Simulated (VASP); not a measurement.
Computed with PBE GGA, VASP's PBE PAW potentials (set 64) (plane waves; VASP).

Input for VASP

**INCAR**
```
SYSTEM = Mg3Sb2
PREC = Accurate; ENCUT = 400; LREAL = .FALSE.
LASPH = .TRUE.
EDIFF = 1E-6; NELM = 100; ALGO = Normal
LMAXMIX = 4
ISMEAR = 0; SIGMA = 0.05
GGA = PE
IBRION = 2; NSW = 60; ISIF = 3
EDIFFG = -0.02
LWAVE = .FALSE.; LCHARG = .FALSE.
```

File KPOINTS:
```
Automatic mesh
0
Gamma
5 5 3
0 0 0
```

**POSCAR**
```
Mg3Sb2
1
    4.6131520736     0.0000000000     0.0000000000
   -2.3065760368     3.9951063952    -0.0000000000
   -0.0000000000     0.0000000000     7.2553936859
Mg Sb
3 2
Direct
  1.0000000000   1.0000000000   0.0000000000
  0.3333330000   0.6666670000   0.3667388470
  0.6666670000   0.3333330000   0.6332611530
  0.3333330000   0.6666670000   0.7732207258
  0.6666670000   0.3333330000   0.2267792742
```

POTCAR, in this order: Mg Sb (PBE.64 set). Program: vasp_std.

Output

File OSZICAR:
```
       N       E                     dE             d eps       ncg     rms          rms(c)
DAV:   1     0.402527089409E+02    0.40253E+02   -0.44440E+03   288   0.807E+02
DAV:   2    -0.118119946248E+02   -0.52065E+02   -0.48146E+02   364   0.125E+02
DAV:   3    -0.151582413303E+02   -0.33462E+01   -0.32823E+01   380   0.339E+01
DAV:   4    -0.152084132846E+02   -0.50172E-01   -0.50118E-01   356   0.460E+00
DAV:   5    -0.152092289145E+02   -0.81563E-03   -0.81558E-03   340   0.706E-01    0.438E+00
DAV:   6    -0.146976605652E+02    0.51157E+00   -0.71488E-01   324   0.389E+00    0.270E+00
DAV:   7    -0.145919759820E+02    0.10568E+00   -0.49313E-01   348   0.335E+00    0.104E+00
DAV:   8    -0.145911718164E+02    0.80417E-03   -0.30355E-02   304   0.101E+00    0.723E-02
DAV:   9    -0.145910106135E+02    0.16120E-03   -0.13346E-03   348   0.238E-01    0.367E-02
DAV:  10    -0.145910571708E+02   -0.46557E-04   -0.10768E-04   308   0.670E-02    0.328E-02
DAV:  11    -0.145910808329E+02   -0.23662E-04   -0.28046E-05   328   0.343E-02    0.405E-03
DAV:  12    -0.145910831816E+02   -0.23487E-05   -0.33571E-06   332   0.116E-02    0.225E-03
DAV:  13    -0.145910837346E+02   -0.55302E-06   -0.10405E-06   244   0.602E-03
   1 F= -.14591084E+02 E0= -.14590436E+02  d E =-.145911E+02
       N       E                     dE             d eps       ncg     rms          rms(c)
DAV:   1    -0.145918687972E+02   -0.78562E-03   -0.10433E-02   328   0.582E-01    0.660E-02
DAV:   2    -0.145916193854E+02    0.24941E-03   -0.62316E-04   320   0.150E-01    0.392E-02
DAV:   3    -0.145915577185E+02    0.61667E-04   -0.22222E-04   344   0.691E-02    0.948E-03
DAV:   4    -0.145915566757E+02    0.10429E-05   -0.64980E-06   332   0.180E-02    0.680E-03
DAV:   5    -0.145915568288E+02   -0.15313E-06   -0.15288E-06   220   0.771E-03
   2 F= -.14591557E+02 E0= -.14590943E+02  d E =-.473094E-03
       N       E                     dE             d eps       ncg     rms          rms(c)
DAV:   1    -0.145916545371E+02   -0.97861E-04   -0.16351E-03   328   0.230E-01    0.258E-02
DAV:   2    -0.145916161959E+02    0.38341E-04   -0.96481E-05   316   0.590E-02    0.152E-02
DAV:   3    -0.145916073432E+02    0.88527E-05   -0.34626E-05   344   0.272E-02    0.372E-03
DAV:   4    -0.145916075511E+02   -0.20795E-06   -0.94223E-07   228   0.708E-03
   3 F= -.14591608E+02 E0= -.14591006E+02  d E =-.523816E-03
       N       E                     dE             d eps       ncg     rms          rms(c)
DAV:   1    -0.145916109154E+02   -0.35723E-05   -0.82273E-05   336   0.519E-02    0.569E-03
DAV:   2    -0.145916089794E+02    0.19361E-05   -0.47562E-06   324   0.131E-02    0.311E-03
DAV:   3    -0.145916087033E+02    0.27603E-06   -0.16227E-06   192   0.609E-03
   4 F= -.14591609E+02 E0= -.14591011E+02  d E =-.524969E-03
       N       E                     dE             d eps       ncg     rms          rms(c)
DAV:   1    -0.145917624858E+02   -0.15351E-03   -0.40961E-03   328   0.417E-01    0.156E-02
DAV:   2    -0.145917658653E+02   -0.33796E-05   -0.23302E-04   312   0.930E-02    0.115E-02
DAV:   3    -0.145917602788E+02    0.55865E-05   -0.16321E-05   356   0.239E-02    0.454E-03
DAV:   4    -0.145917595508E+02    0.72798E-06   -0.19341E-06   236   0.891E-03
   5 F= -.14591760E+02 E0= -.14591158E+02  d E =-.150847E-03
```

File OUTCAR:
```
------------------------ aborting loop because EDIFF is reached ----------------------------------------
  FORCE on cell =-STRESS in cart. coord.  units (eV):
  Direction    XX          YY          ZZ          XY          YZ          ZX
  --------------------------------------------------------------------------------------
  Total        0.0299705      0.0299705      0.0043046     -0.0000000      0.0000000      0.0000000
  in kB        0.3606583      0.3606582      0.0518012     -0.0000000      0.0000000      0.0000000
  external PRESSURE =       0.2577059 kB  Pullay stress =       0.0000000 kB
  volume of cell :      133.14
      direct lattice vectors                 reciprocal lattice vectors
     4.602781120  0.000000000  0.000000000     0.217259951  0.125435107  0.000000000
    -2.301390560  3.986124889 -0.000000000    -0.000000000  0.250870213  0.000000000
    -0.000000000 -0.000000000  7.256669708    -0.000000000  0.000000000  0.137804260
 POSITION                                       TOTAL-FORCE (eV/Angst)
 -----------------------------------------------------------------------------------
     -0.00000      0.00000      0.00000         0.000000      0.000000      0.000000
     -0.00000      2.65742      2.66145         0.000000     -0.000000      0.009955
      2.30139      1.32871      4.59522         0.000000      0.000000     -0.009955
     -0.00000      2.65742      5.61698        -0.000000     -0.000000      0.017210
      2.30139      1.32871      1.63969         0.000000      0.000000     -0.017210
 -----------------------------------------------------------------------------------
    total drift:                               -0.000000     -0.000000      0.000000
  FREE ENERGIE OF THE ION-ELECTRON SYSTEM (eV)
  ---------------------------------------------------
  free  energy   TOTEN  =       -14.5917595508 eV

  energy  without entropy=      -14.5905555252  energy(sigma->0) =      -14.59115754

 reached required accuracy - stopping structural energy minimisation
```
(Selected blocks of OUTCAR.)

CONTCAR:
```
Mg3Sb2
   1.00000000000000
     4.6027811199202420    0.0000000000000000    0.0000000000000000
    -2.3013905599601210    3.9861248891729013   -0.0000000000000000
    -0.0000000000000000   -0.0000000000000000    7.2566697077552886
  Mg              Sb
     3     2
Direct
     0.0000000000000000    0.0000000000000000    0.0000000000000000
     0.3333330000000032    0.6666669999999968    0.3667588214516912
     0.6666669999999968    0.3333330000000032    0.6332411785483090
     0.3333330000000032    0.6666669999999968    0.7740440077478986
     0.6666669999999968    0.3333330000000032    0.2259559922521014
```

The structure comes from a computed database's Mg3Sb2 entry (P-3m1); how it stands against other phases isn't given here. This run relaxes it. Symmetry was kept, so distortions that lower it aren't found. The start is the result of an earlier pass.
